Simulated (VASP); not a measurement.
# Gap, carriers and strain in Mg2C, part 2 of 2

Aim: the gap of Mg2C, the masses at its band edges and their response to strain. The cell is generated by rule, not measured, and may not be a known phase.

VASP 6.6.1, plane waves and PAW; the level of theory is named at each step.

So far, least gap on mesh and path (eV): step 3 (bands on a dense mesh) 0.732; step 6 (k-mesh 10×10×10, points per path segment 16) 0.732; step 8 (k-mesh 10×10×10, points per path segment 16, strain hydrostatic …) 0.730.

The structure was built from a prototype and need not be the compound's stable phase.

## Step 10: Bands of the strained cell, strain hydrostatic 0.5 %

Contents of INCAR:

```
SYSTEM = Mg2C
PREC = Accurate
ENCUT = 520
EDIFF = 1E-06
NELM = 100
ISMEAR = 0
SIGMA = 0.02
LREAL = .FALSE.
ALGO = Normal
GGA = PE
NBANDS = 17
LORBIT = 11
LWAVE = .FALSE.
LCHARG = .FALSE.
KPAR = 4
ISIF = 2
```

Contents of POSCAR:

```
Mg2C
1.0
    0.0000000000      2.6066886000      2.6066886000
    2.6066886000      0.0000000000      2.6066886000
    2.6066886000      2.6066886000      0.0000000000
C Mg
1 2
Direct
    0.0000000000      0.0000000000      0.0000000000
    0.2500000000      0.2500000000      0.2500000000
    0.7500000000      0.7500000000      0.7500000000
```

Contents of KPOINTS:

```
Automatic mesh
0
Gamma
10 10 10
0 0 0
```

Contents of KPOINTS_OPT:

```
Line mode
16
Line-mode
Reciprocal
  0.00000000   0.00000000   0.00000000 GAMMA
  0.50000000   0.00000000   0.50000000 X

  0.50000000   0.00000000   0.50000000 X
  0.50000000   0.25000000   0.75000000 W

  0.50000000   0.25000000   0.75000000 W
  0.37500000   0.37500000   0.75000000 K

  0.37500000   0.37500000   0.75000000 K
  0.00000000   0.00000000   0.00000000 GAMMA

  0.00000000   0.00000000   0.00000000 GAMMA
  0.50000000   0.50000000   0.50000000 L

  0.50000000   0.50000000   0.50000000 L
  0.62500000   0.25000000   0.62500000 U

  0.62500000   0.25000000   0.62500000 U
  0.50000000   0.25000000   0.75000000 W

  0.50000000   0.25000000   0.75000000 W
  0.50000000   0.50000000   0.50000000 L

  0.50000000   0.50000000   0.50000000 L
  0.37500000   0.37500000   0.75000000 K

  0.62500000   0.25000000   0.62500000 U
  0.50000000   0.00000000   0.50000000 X
```

PAW data sets: C and Mg (PBE family, release 64).

The run is started by

```
mpirun -np 4 vasp_std
```

The job ended after 22 s (4 MPI ranks of AMD EPYC 7R43, shared host; peak memory 0.63 GiB).

Electronic bands along the path, in eV, zero at the valence-band top; v1 is the highest filled band, c1 the lowest empty one:

```
          point      v4     v3     v2     v1    c1    c2     c3     c4
              Γ  -11.17  -0.01  -0.01  -0.01  2.27  7.39   7.39   7.39
0.47 of the way  -10.35  -2.32  -0.83  -0.83  3.36  6.05   7.13   8.75
              X   -8.83  -4.23  -1.58  -1.58  0.73  4.82  10.21  10.33
0.47 of the way   -8.81  -3.99  -2.15  -2.09  1.84  5.68   8.86   9.71
              W   -8.78  -3.18  -3.18  -2.60  3.36  6.97   7.86   7.86
0.47 of the way   -8.81  -3.53  -3.20  -1.93  2.92  6.73   7.78   8.80
              K   -8.85  -3.68  -3.32  -1.23  2.29  6.46   8.84   9.30
0.47 of the way  -10.03  -3.26  -1.57  -0.21  4.88  5.65   7.09   7.41
              Γ  -11.17  -0.01  -0.01  -0.01  2.27  7.39   7.39   7.39
0.47 of the way  -10.55  -2.63  -0.21  -0.21  3.89  7.05   7.15   7.15
              L   -9.40  -5.04  -0.41  -0.41  4.37  6.08   6.08   6.37
0.47 of the way   -9.20  -4.67  -1.67  -0.72  3.91  5.75   6.98   8.07
              U   -8.85  -3.68  -3.32  -1.23  2.29  6.46   8.84   9.30
0.47 of the way   -8.82  -3.57  -3.23  -1.80  2.81  6.67   7.91   8.91
              W   -8.78  -3.18  -3.18  -2.60  3.36  6.97   7.86   7.86
0.47 of the way   -9.08  -4.40  -2.14  -1.15  3.79  5.75   7.91   8.13
              L   -9.40  -5.04  -0.41  -0.41  4.37  6.08   6.08   6.37
0.47 of the way   -9.20  -4.67  -1.67  -0.72  3.91  5.75   6.98   8.07
              K   -8.85  -3.68  -3.32  -1.23  2.29  6.46   8.84   9.30
      jump to U   -8.85  -3.68  -3.32  -1.23  2.29  6.46   8.84   9.30
0.47 of the way   -8.82  -4.07  -2.36  -1.47  1.40  5.41   9.80   9.89
              X   -8.83  -4.23  -1.58  -1.58  0.73  4.82  10.21  10.33
```

Of the projections kept (C, Mg), the largest for each band there; the rest of the weight can lie on other orbitals:

```
point      v4       v3      v2      v1       c1       c2       c3       c4
    Γ  C 0.69   C 0.86  C 0.86  C 0.86   C 0.74  Mg 1.00  Mg 1.00  Mg 1.00
    X  C 0.88  Mg 0.53  C 0.70  C 0.70  Mg 0.75  Mg 1.00   C 0.76   C 0.56
    W  C 0.89   C 0.53  C 0.53  C 0.57   C 0.74  Mg 0.73  Mg 0.60  Mg 0.60
    K  C 0.88   C 0.50  C 0.52  C 0.72  Mg 0.61  Mg 0.64  Mg 0.54   C 0.67
    Γ  C 0.69   C 0.86  C 0.86  C 0.86   C 0.74  Mg 1.00  Mg 1.00  Mg 1.00
    L  C 0.83  Mg 0.56  C 0.80  C 0.80  Mg 0.64  Mg 1.00  Mg 1.00   C 0.82
```

On this path the gap is indirect, 0.73 eV, with the valence top between K and Γ and the conduction bottom at X. The least direct gap is 2.28 eV.

## Step 11: Strained cell, atoms relaxed, strain along x -0.5 %

Edit INCAR of step 10 so:

```diff
@@ -10,3 +10,3 @@
 GGA = PE
-NBANDS = 17
+NBANDS = 10
 LORBIT = 11
@@ -15,2 +15,5 @@
 KPAR = 4
+IBRION = 2
+NSW = 30
 ISIF = 2
+EDIFFG = -0.003
```

Contents of POSCAR:

```
Mg2C
1.0
    0.0000000000      2.5937200000      2.5937200000
    2.5807514000      0.0000000000      2.5937200000
    2.5807514000      2.5937200000      0.0000000000
C Mg
1 2
Direct
    0.0000000000      0.0000000000      0.0000000000
    0.2500000000      0.2500000000      0.2500000000
    0.7500000000      0.7500000000      0.7500000000
```

KPOINTS is that of step 10.

The run is started by

```
mpirun -np 4 vasp_std
```

Wall time 9.4 s (4 MPI ranks); peak memory 0.6 GiB.

The run keeps the 16 symmetry operations of its start, so it cannot find a distortion of lower symmetry.

The forces vanish from the start, and no atom moves.

## Step 12: Bands of the strained cell, strain along x -0.5 %

Edit INCAR of step 11 so:

```diff
@@ -10,3 +10,3 @@
 GGA = PE
-NBANDS = 10
+NBANDS = 17
 LORBIT = 11
@@ -15,5 +15,2 @@
 KPAR = 4
-IBRION = 2
-NSW = 30
 ISIF = 2
-EDIFFG = -0.003
```

POSCAR is that of step 11.

KPOINTS is that of step 11.

Contents of KPOINTS_OPT:

```
Line mode
16
Line-mode
Reciprocal
  0.00000000   0.00000000   0.00000000 GAMMA
  0.50000000   0.00000000   0.50000000 X

  0.50000000   0.00000000   0.50000000 X
  0.75251888   0.25251888   0.50000000 Y

  0.75251888   0.25251888   0.50000000 Y
  0.75251888   0.37625944   0.37625944 S

  0.75251888   0.37625944   0.37625944 S
  0.00000000   0.00000000   0.00000000 GAMMA

  0.00000000   0.00000000   0.00000000 GAMMA
  0.00000000  -0.50000000  -0.50000000 Z

  0.00000000  -0.50000000  -0.50000000 Z
  0.24748112  -0.37625944  -0.37625944 S1

  0.24748112  -0.37625944  -0.37625944 S1
  0.50000000   0.00000000   0.00000000 N

  0.50000000   0.00000000   0.00000000 N
  0.50000000  -0.25000000   0.25000000 P

  0.50000000  -0.25000000   0.25000000 P
  0.24748112  -0.50000000  -0.25251888 Y1

  0.24748112  -0.50000000  -0.25251888 Y1
  0.00000000  -0.50000000  -0.50000000 Z

  0.50000000   0.00000000   0.50000000 X
  0.50000000  -0.25000000   0.25000000 P
```

The run is started by

```
mpirun -np 4 vasp_std
```

Run time: 31 s. Hardware: 4 MPI ranks; peak memory 0.76 GiB; 2 min of CPU time.

The run ends at a pressure of 19.76 GPa.

## Step 13: Strained cell, atoms relaxed, strain along x 0.5 %

Edit INCAR of step 12 so:

```diff
@@ -10,3 +10,3 @@
 GGA = PE
-NBANDS = 17
+NBANDS = 10
 LORBIT = 11
@@ -15,2 +15,5 @@
 KPAR = 4
+IBRION = 2
+NSW = 30
 ISIF = 2
+EDIFFG = -0.003
```

Contents of POSCAR:

```
Mg2C
1.0
    0.0000000000      2.5937200000      2.5937200000
    2.6066886000      0.0000000000      2.5937200000
    2.6066886000      2.5937200000      0.0000000000
C Mg
1 2
Direct
    0.0000000000      0.0000000000      0.0000000000
    0.2500000000      0.2500000000      0.2500000000
    0.7500000000      0.7500000000      0.7500000000
```

KPOINTS is that of step 12.

The run is started by

```
mpirun -np 4 vasp_std
```

Wall time 11 s (4 MPI ranks); peak memory 0.61 GiB.

The forces vanish from the start, and no atom moves.

## Step 14: Bands of the strained cell, strain along x 0.5 %

Edit INCAR of step 13 so:

```diff
@@ -10,3 +10,3 @@
 GGA = PE
-NBANDS = 10
+NBANDS = 17
 LORBIT = 11
@@ -15,5 +15,2 @@
 KPAR = 4
-IBRION = 2
-NSW = 30
 ISIF = 2
-EDIFFG = -0.003
```

POSCAR is that of step 13.

KPOINTS is that of step 13.

Contents of KPOINTS_OPT:

```
Line mode
16
Line-mode
Reciprocal
  0.00000000   0.00000000   0.00000000 GAMMA
 -0.50000000  -0.50000000   0.00000000 X

 -0.50000000  -0.50000000   0.00000000 X
 -0.74751863  -0.50000000  -0.24751863 Y

 -0.74751863  -0.50000000  -0.24751863 Y
 -0.74751863  -0.37375931  -0.37375931 S

 -0.74751863  -0.37375931  -0.37375931 S
  0.00000000   0.00000000   0.00000000 GAMMA

  0.00000000   0.00000000   0.00000000 GAMMA
  0.00000000   0.50000000   0.50000000 Z

  0.00000000   0.50000000   0.50000000 Z
 -0.25248137   0.37375931   0.37375931 S1

 -0.25248137   0.37375931   0.37375931 S1
 -0.50000000   0.00000000   0.00000000 N

 -0.50000000   0.00000000   0.00000000 N
 -0.50000000  -0.25000000   0.25000000 P

 -0.50000000  -0.25000000   0.25000000 P
 -0.25248137   0.24751863   0.50000000 Y1

 -0.25248137   0.24751863   0.50000000 Y1
  0.00000000   0.50000000   0.50000000 Z

 -0.50000000  -0.50000000   0.00000000 X
 -0.50000000  -0.25000000   0.25000000 P
```

The run is started by

```
mpirun -np 4 vasp_std
```

Run time: 31 s. Hardware: 4 MPI ranks; peak memory 0.75 GiB.

Within 0.02 Å the cell has space group Fm-3m; at a tight tolerance a small distortion makes it I4/mmm.

## Step 15: Deformation of the gap

This step: gap under strain, PBE; plane waves and PAW; invented cell (VASP 6.6.1).

The slopes are differences of the gaps above.

This step runs nothing: it gathers the runs above.

Linear strain along the axis, or along all three; slopes differ where strain splits an edge or moves it to another point. Gap under strain:

```
     strain  gap at -0.5 % (eV)  gap unstrained (eV)  gap at +0.5 % (eV)  slope under compression (eV per unit strain)  slope under tension (eV per unit strain)
hydrostatic              0.7301               0.7321              0.7339                                           0.4                                      0.36
    along x              0.7122               0.7321              0.7177                                          3.98                                     -2.88
```

## Step 16: Orbitals for bands with HSE06

This step: PBE; plane waves and PAW (C, Mg); invented cell (VASP 6.6.1).

The hybrid starts from PBE orbitals, which saves many expensive cycles.

Contents of INCAR:

```
SYSTEM = Mg2C
PREC = Accurate
ENCUT = 520
EDIFF = 1E-05
NELM = 100
ISMEAR = 0
SIGMA = 0.02
LREAL = .FALSE.
ALGO = Normal
GGA = PE
NBANDS = 10
LORBIT = 11
LWAVE = .TRUE.
LCHARG = .FALSE.
KPAR = 4
```

Contents of POSCAR:

```
Mg2C
1.0
    0.0000000000      2.5937200000      2.5937200000
    2.5937200000      0.0000000000      2.5937200000
    2.5937200000      2.5937200000      0.0000000000
C Mg
1 2
Direct
    0.0000000000      0.0000000000      0.0000000000
    0.2500000000      0.2500000000      0.2500000000
    0.7500000000      0.7500000000      0.7500000000
```

Contents of KPOINTS:

```
Automatic mesh
0
Gamma
6 6 6
0 0 0
```

The run is started by

```
mpirun -np 4 vasp_std
```

Run time: 4 s. Hardware: 4 MPI ranks; peak memory 0.45 GiB; 13 s of CPU time.

Numbers from this step:

```
SCF cycles                     : 12
bands                          : 10
irreducible k-points           : 16
symmetry operations            : 48
free energy (TOTEN)            : -11.18 eV
Fermi energy                   : 4.719 eV
pressure                       : 18.90 GPa
valence top at k               : 0, 0, 0
least direct gap at k          : 0.5, 0.5, 0
gap on the k-mesh              : 0.7337 eV
least direct gap on the k-mesh : 2.309 eV
```

At this level the gap is 0.73 eV on the k-mesh of the self-consistent run, which can miss the band edges.

## Step 17: Bands with HSE06

This step: HSE06; plane waves and PAW (C, Mg); invented cell (VASP 6.6.1).

A quarter of screened exact exchange corrects much of the semilocal gap error; its cost forces a coarser mesh.

Contents of INCAR:

```
SYSTEM = Mg2C
PREC = Accurate
ENCUT = 520
EDIFF = 1E-06
NELM = 100
ISMEAR = 0
SIGMA = 0.02
LREAL = .FALSE.
ALGO = Normal
LHFCALC = .TRUE.
AEXX = 0.25
GGA = PE
HFSCREEN = 0.2
LASPH = .TRUE.
NBANDS = 10
PRECFOCK = Fast
LORBIT = 11
LWAVE = .FALSE.
LCHARG = .FALSE.
KPAR = 4
ISIF = 2
```

POSCAR is that of step 16.

KPOINTS is that of step 16.

Contents of KPOINTS_OPT:

```
Line mode
8
Line-mode
Reciprocal
  0.00000000   0.00000000   0.00000000 GAMMA
  0.50000000   0.00000000   0.50000000 X

  0.50000000   0.00000000   0.50000000 X
  0.50000000   0.25000000   0.75000000 W

  0.50000000   0.25000000   0.75000000 W
  0.37500000   0.37500000   0.75000000 K

  0.37500000   0.37500000   0.75000000 K
  0.00000000   0.00000000   0.00000000 GAMMA

  0.00000000   0.00000000   0.00000000 GAMMA
  0.50000000   0.50000000   0.50000000 L

  0.50000000   0.50000000   0.50000000 L
  0.62500000   0.25000000   0.62500000 U

  0.62500000   0.25000000   0.62500000 U
  0.50000000   0.25000000   0.75000000 W

  0.50000000   0.25000000   0.75000000 W
  0.50000000   0.50000000   0.50000000 L

  0.50000000   0.50000000   0.50000000 L
  0.37500000   0.37500000   0.75000000 K

  0.62500000   0.25000000   0.62500000 U
  0.50000000   0.00000000   0.50000000 X
```

The run starts from files that an earlier step left in the folder.

The run is started by

```
mpirun -np 4 vasp_std
```

The job ended after 6.9 min (4 MPI ranks; peak memory 1.1 GiB).

The PAW data sets were made with PBE, which is usual practice but a small mismatch for other functionals.

Numbers from this step:

| Quantity | Value |
| --- | --- |
| SCF cycles | 10 |
| free energy (TOTEN) | -12.76 eV |
| Fermi energy | 4.096 eV |
| pressure | 16.48 GPa |
| least gap on mesh and path | 1.464 eV |
| least direct gap on mesh and path | 3.221 eV |
| valence top at k | 0.05357, 0.05357, 0.1071 |
| least direct gap at k | 0.5, 0, 0.5 |

Electronic bands along the path, in eV, zero at the valence-band top; v1 is the highest filled band, c1 the lowest empty one:

```
          point     v3     v2     v1    c1    c2     c3     c4
              Γ  -0.01  -0.01  -0.01  3.32  8.64   8.64   8.64
0.43 of the way  -2.26  -0.81  -0.81  4.57  7.40   8.32  10.00
              X  -4.67  -1.76  -1.76  1.46  5.96  12.00  12.00
0.57 of the way  -4.27  -2.53  -2.49  3.05  7.29   9.78  11.15
              W  -3.50  -3.50  -2.82  4.29  8.26   9.29   9.29
0.57 of the way  -3.96  -3.56  -1.88  3.63  7.95   9.36  10.58
              K  -4.06  -3.64  -1.37  3.15  7.76  10.28  10.94
0.43 of the way  -3.78  -1.94  -0.29  6.06  6.77   8.27   8.91
              Γ  -0.01  -0.01  -0.01  3.32  8.64   8.64   8.64
0.43 of the way  -2.57  -0.20  -0.20  4.92  8.43   8.51   8.51
              L  -5.59  -0.45  -0.45  5.56  7.20   7.20   7.69
0.43 of the way  -5.23  -1.64  -0.75  5.10  6.87   8.05   9.44
              U  -4.06  -3.64  -1.37  3.15  7.76  10.28  10.94
0.43 of the way  -3.96  -3.56  -1.88  3.63  7.95   9.36  10.58
              W  -3.50  -3.50  -2.82  4.29  8.26   9.29   9.29
0.57 of the way  -5.12  -1.86  -0.96  5.11  6.67   8.62   9.52
              L  -5.59  -0.45  -0.45  5.56  7.20   7.20   7.69
0.43 of the way  -5.23  -1.64  -0.75  5.10  6.87   8.05   9.44
              K  -4.06  -3.64  -1.37  3.15  7.76  10.28  10.94
      jump to U  -4.06  -3.64  -1.37  3.15  7.76  10.28  10.94
0.43 of the way  -4.47  -2.67  -1.63  2.25  6.68  11.30  11.44
              X  -4.67  -1.76  -1.76  1.46  5.96  12.00  12.00
```

Of the projections kept (C, Mg), the largest for each band there; the rest of the weight can lie on other orbitals:

```
point       v3      v2      v1       c1       c2       c3       c4
    Γ   C 0.85  C 0.85  C 0.85   C 0.73  Mg 1.00  Mg 1.00  Mg 1.00
    X  Mg 0.54  C 0.69  C 0.69  Mg 0.76  Mg 1.00   C 0.54   C 0.54
    W   C 0.53  C 0.53  C 0.58   C 0.71  Mg 0.74  Mg 0.65  Mg 0.65
    K  Mg 0.51  C 0.53  C 0.71  Mg 0.63  Mg 0.68  Mg 0.57  Mg 0.67
    Γ   C 0.85  C 0.85  C 0.85   C 0.73  Mg 1.00  Mg 1.00  Mg 1.00
    L  Mg 0.56  C 0.79  C 0.79  Mg 0.66  Mg 1.00  Mg 1.00   C 0.79
```

At this level the gap is 1.46 eV.

## Step 18: Summary of results

```
gap, PBE                                     : 0.732 eV
gap, HSE06 without spin-orbit coupling       : 1.46 eV
electron masses, over edge bands and x, y, z : 0.20 to 0.47 electron masses
hole masses, over edge bands and x, y, z     : 0.62 to 1.2 electron masses
mean electronic dielectric constant          : 7.83
```

In this Fm-3m structure, which need not be the stable phase, the PBE gap is 0.73 eV and indirect; the smallest direct gap is 2.31 eV. HSE06, on a coarser mesh, gives 1.46 eV, 0.73 eV more. The two step lengths give masses within 1 % of each other, so the edges are near parabolic along x, y and z; other directions were not tested. An edge lies off the Cartesian axes of reciprocal space, where x, y and z need not be principal axes, so masses along them can mix longitudinal and transverse values. Stretching all axes by 0.5 % moves the gap by +2 meV. Where a small direct gap sets a mass, a semilocal functional that makes the gap too small makes the mass too light; phonons, excitons and temperature are left out.

[Lines on the potential files, build, host, timing and source positions are cut from VASP's logs without a mark.]

[Logs are printed without paths, hosts, clocks, repeated set-up lines and the standing remarks that a program may print on its own settings, such as how far it seeks lower states.]

[Hosts, paths, dates, database ids (printed as entryN), source tags and the programs' standing remarks are cut or masked in the printed files.]

[In band tables of VASP the shares of atoms and orbitals are scaled to a sum of 1 inside the atoms' spheres.]
